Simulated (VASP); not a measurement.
Here is the system:

```xyz
3
Lattice="0.0000 2.1956 2.1956 2.1956 0.0000 2.1956 2.1956 2.1956 0.0000" Properties=species:S:1:pos:R:3 pbc="T T T"
Be     1.0978     1.0978     1.0978
Be     3.2934     3.2934     3.2934
C      2.1956     0.0000     2.1956
```

Method: PBE GGA with D4 dispersion, VASP's PBE PAW potentials (set 64) (plane waves; VASP). Settings: 520 eV cut-off, 9×9×9 Γ-centred mesh, Gaussian smearing of 0.050 eV, potentials Be C.

### Question
Give the stress tensor in GPa (positive for a compressed cell).

### Answer

```
-11.18    0.00    0.00
  0.00  -11.18    0.00
  0.00    0.00  -11.18
```
The pressure is its mean diagonal, -11.18 GPa.

The compound is Be2C in the antifluorite structure. This cell is one point of a volume scan, at 1.06 of the reference volume.
